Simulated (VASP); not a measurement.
# SrCa3 (Fm-3m) in VASP: notebook

The runs below take SrCa3 through single point, with PBEsol.

Everything below comes from runs of VASP 6.6.1. Logs are shortened: lines on timing, memory, paths and dates and some standing lists are left out, and cuts for length are marked.

### Step 1. The cell of the first run

It takes space group Fm-3m (No. 225, cubic). The conventional cell has a = 8.815 Å, b = 8.815 Å, c = 8.815 Å, α = 90.00°, β = 90.00°, γ = 90.00°. Sr (site symmetry m-3m) has 14 Ca at 3.82 to 4.41 Å within 5.0 Å. Ca (site symmetry m-3m) has 8 Ca at 3.82 Å and 6 Sr at 4.41 Å within 5.0 Å. Ca (site symmetry -43m) has 4 Sr at 3.82 Å and 10 Ca at 3.82 to 4.41 Å within 5.0 Å.

### Step 2. Single point, PBEsol

Input file INCAR:

```
  PREC = Accurate
  ENCUT = 500
  EDIFF = 1E-6
  ISMEAR = 0
  SIGMA = 0.1
  LREAL = False
  LASPH = True
  NELM = 120
  ALGO = Normal
  ISIF = 2
  LWAVE = False
  LCHARG = False
  GGA = PS
  NBANDS = 28
  GGA_COMPAT = False
```

Input file KPOINTS:

```
regular mesh
0
Gamma
  4 4 4
```

Input file POSCAR:

```
SrCa3
1.0
    0.0000000000      4.4077299037      4.4077299037
    4.4077299037      0.0000000000      4.4077299037
    4.4077299037      4.4077299037      0.0000000000
Sr Ca
1 3
Direct
    0.0000000000      0.0000000000      0.0000000000
    0.5000000000      0.5000000000      0.5000000000
    0.2500000000      0.2500000000      0.2500000000
    0.7500000000      0.7500000000      0.7500000000
```

Potentials or basis: VASP PAW PBE potentials, release 64 (Sr_sv, Ca_sv).

Run with:

```console
$ cat potpaw_PBE.64/Sr_sv/POTCAR potpaw_PBE.64/Ca_sv/POTCAR > POTCAR
$ mpirun -np 1 vasp_std > vasp.out
```

OUTCAR:

```text
PREC = Accurate
   ENCUT = 500
   EDIFF = 1E-6
   ISMEAR = 0
   LREAL = False
   LASPH = True
   NELM = 120
   ISIF = 2
   GGA = PS

 ion  position               nearest neighbor table
   1  0.000  0.000  0.000-   4 3.82   4 3.82   4 3.82   3 3.82   4 3.82   3 3.82   3 3.82   3 3.82

   2  0.500  0.500  0.500-
   3  0.250  0.250  0.250-   1 3.82   1 3.82   1 3.82   1 3.82
   4  0.750  0.750  0.750-   1 3.82   1 3.82   1 3.82   1 3.82

  LATTYP: Found a face centered cubic cell.
 ALAT       =     8.8154598074

  Lattice vectors:

 A1 = (   0.0000000000,   4.4077299037,   4.4077299037)
 A2 = (   4.4077299037,   0.0000000000,   4.4077299037)
 A3 = (   4.4077299037,   4.4077299037,   0.0000000000)

Analysis of symmetry for initial positions (statically):
=====================================================================
 Subroutine PRICEL returns:
 Original cell was already a primitive cell.

 Routine SETGRP: Setting up the symmetry group for a
 face centered cubic supercell.

 Subroutine GETGRP returns: Found 48 space group operations
 (whereof 48 operations were pure point group operations)
 out of a pool of 48 trial point group operations.

The static configuration has the point symmetry O_h .

Analysis of symmetry for dynamics (positions and initial velocities):
=====================================================================
 Subroutine PRICEL returns:
 Original cell was already a primitive cell.

 Routine SETGRP: Setting up the symmetry group for a
 face centered cubic supercell.

 Subroutine GETGRP returns: Found 48 space group operations
 (whereof 48 operations were pure point group operations)
 out of a pool of 48 trial point group operations.

The dynamic configuration has the point symmetry O_h .

 Subroutine INISYM returns: Found 48 space group operations
 (whereof 48 operations are pure point group operations),
 and found     1 'primitive' translations

----------------------------------------------------------------------------------------

                                     Primitive cell

  volume of cell :     171.2675

  direct lattice vectors                    reciprocal lattice vectors
[... 70 lines left out ...]
   LSORBIT =      F    spin-orbit coupling
   LASPH  =      T    aspherical Exc in radial PAW
   ENCUT  =  500.0 eV  36.75 Ry    6.06 a.u.  11.37 11.37 11.37*2*pi/ulx,y,z
   NELM   =    120;   NELMIN=  2; NELMDL= -5     # of ELM steps
   EDIFF  = 0.1E-05   stopping-criterion for ELM
   LREAL  =      F    real-space projection
   EDIFFG = 0.1E-04   stopping-criterion for IOM
   NSW    =      0    number of steps for IOM
   IBRION =     -1    ionic relax: 0-MD 1-quasi-New 2-CG
   NFREE  =      0    steps in history (QN), initial steepest desc. (CG)
   ISIF   =      2    stress and relaxation
   ISYM   =      2    0-nonsym 1-usesym 2-fastsym
   POTIM  = 0.5000    time-step for ionic-motion
   TEBEG  =    0.0;   TEEND  =   0.0 temperature during run
   PSTRESS=    0.0 pullay stress
   NELECT =      40.0000    total number of electrons
   NUPDOWN=      -1.0000    fix difference up-down
   EMIN   =  10.00;   EMAX   =-10.00  energy-range for DOS
   EFERMI =   0.00;   METHOD = LEGACY
   ISMEAR =     0;   SIGMA  =   0.10  broadening in eV -4-tet -1-fermi 0-gaus
   EFERMI_NEDOS =   21; number of points for ismear=-14 and -15
   IALGO  =     38    algorithm
   IMIX   =      4    mixing-type and parameters
     AMIX     =   0.40;   BMIX     =  1.00
     AMIX_MAG =   1.60;   BMIX_MAG =  1.00
  volume/ion in A,a.u.               =      42.82       288.94
  Fermi-wavevector in a.u.,A,eV,Ry     =   1.008176  1.905177 13.829229  1.016420
  Thomas-Fermi vector in A             =   2.141027
   LORBIT       =      0    0 simple, 1 ext, 2 COOP (PROOUT), +10 PAW based schemes
   GGA     = PS    functional components
   LHFCALC =     F    Hartree Fock is set to
   AEXX    =    0.0000 exact exchange contribution
   IVDW    =     0    specifies the selected vdW correction
   LEPSILON=     F    determine dielectric tensor
   LRPA    =     F    only Hartree local field effects (RPA)
 non-spin polarized calculation
 Gauss-broadening in eV      SIGMA  =   0.10
  energy-cutoff  :      500.00
  volume of cell :      171.27
 maximum number of plane-waves:      4360
 NGX is ok and might be reduce to    48
   NGX = 23   NGY = 23   NGZ = 23

 number of electron      40.0000004 magnetization

 Free energy of the ion-electron system (eV)
  ---------------------------------------------------
  ext. energy  EPLUGINS =         0.00000000
  ---------------------------------------------------
  free energy    TOTEN  =        -8.11345192 eV

  energy without entropy =       -8.05925619  energy(sigma->0) =       -8.08635406

 E-fermi :   2.0235     XC(G=0):  -7.8815

 val. band max:        2.0105851724   @ k =   0.2500   0.0000   0.0000
 cond. band min:       2.0373552853   @ k =   0.5000   0.0000   0.0000
 fundamental gap:      0.0267701128
 Fermi energy:         2.0235135505

 k-point     1 :       0.0000    0.0000    0.0000
  band No.  band energies     occupation
      1     -39.8131      2.00000
      2     -39.8038      2.00000
      3     -39.7944      2.00000
      4     -34.0519      2.00000
      5     -20.9053      2.00000
      6     -20.9053      2.00000
[... 237 lines left out ...]
     27       3.6716      0.00000
     28       3.6816      0.00000

------------------------ aborting loop because EDIFF is reached ----------------------------------------

  FORCE on cell =-STRESS in cart. coord.  units (eV):
  Direction    XX          YY          ZZ          XY          YZ          ZX
  --------------------------------------------------------------------------------------
  -------------------------------------------------------------------------------------
  Total       -0.2320013     -0.2320013     -0.2320013      0.0000000      0.0000000     -0.0000000
  in kB       -2.1703312     -2.1703312     -2.1703312      0.0000000      0.0000000     -0.0000000
  external PRESSURE =      -2.1703312 kB  Pullay stress =       0.0000000 kB

 VOLUME and BASIS-vectors are now :
 -----------------------------------------------------------------------------
  energy-cutoff  :      500.00
  volume of cell :      171.27
      direct lattice vectors                 reciprocal lattice vectors
     0.000000000  4.407729904  4.407729904    -0.113437078  0.113437078  0.113437078
     4.407729904  0.000000000  4.407729904     0.113437078 -0.113437078  0.113437078
     4.407729904  4.407729904  0.000000000     0.113437078  0.113437078 -0.113437078

 POSITION                                       TOTAL-FORCE (eV/Angst)
 -----------------------------------------------------------------------------------
      0.00000      0.00000      0.00000        -0.000000     -0.000000      0.000000
      4.40773      4.40773      4.40773        -0.000000     -0.000000      0.000000
      2.20386      2.20386      2.20386         0.000000     -0.000000      0.000000
      6.61159      6.61159      6.61159        -0.000000      0.000000     -0.000000
 -----------------------------------------------------------------------------------
    total drift:                               -0.000000     -0.000000     -0.000000

  FREE ENERGIE OF THE ION-ELECTRON SYSTEM (eV)
  ---------------------------------------------------
  free  energy   TOTEN  =        -8.1134519210 eV

  energy  without entropy=       -8.0592561936  energy(sigma->0) =       -8.08635406
```

OSZICAR:

```text
N       E                     dE             d eps       ncg     rms          rms(c)
DAV:   1     0.352949273098E+03    0.35295E+03   -0.19109E+04   456   0.127E+03
DAV:   2     0.162485122025E+02   -0.33670E+03   -0.33274E+03   472   0.371E+02
DAV:   3    -0.603419369444E+01   -0.22283E+02   -0.21964E+02   732   0.696E+01
DAV:   4    -0.802827099643E+01   -0.19941E+01   -0.19863E+01   664   0.177E+01
DAV:   5    -0.814445441935E+01   -0.11618E+00   -0.11612E+00   668   0.381E+00    0.131E+01
DAV:   6    -0.812139533861E+01    0.23059E-01   -0.81124E-02   596   0.192E+00    0.768E+00
DAV:   7    -0.811385147805E+01    0.75439E-02   -0.62388E-02   580   0.217E+00    0.284E-01
DAV:   8    -0.811334245216E+01    0.50903E-03   -0.55999E-03   616   0.422E-01    0.782E-02
DAV:   9    -0.811342815115E+01   -0.85699E-04   -0.57141E-04   712   0.883E-02    0.480E-02
DAV:  10    -0.811344904530E+01   -0.20894E-04   -0.73047E-05   568   0.624E-02    0.296E-02
DAV:  11    -0.811345326417E+01   -0.42189E-05   -0.49590E-06   556   0.144E-02    0.814E-03
DAV:  12    -0.811345186452E+01    0.13996E-05   -0.30208E-06   464   0.106E-02    0.146E-03
DAV:  13    -0.811345192095E+01   -0.56435E-07   -0.29955E-07   284   0.297E-03
   1 F= -.81134519E+01 E0= -.80863541E+01  d E =-.541957E-01
```

Wall time 53 s (1 thread of Intel Xeon 8481C, shared host); peak memory 0.32 GiB.

What came out:

- Free energy: -8.1135 eV
- Pressure: -0.2 GPa
- Band gap on the k mesh: zero (bands 20 and 21 overlap by 0.24 eV)

Caveat: the PAW data sets were made with another functional, which shifts forces and pressure a little.

[end of part 1 of 2]

The gap in the log of VASP goes by the Fermi energy; the results here count the filled bands.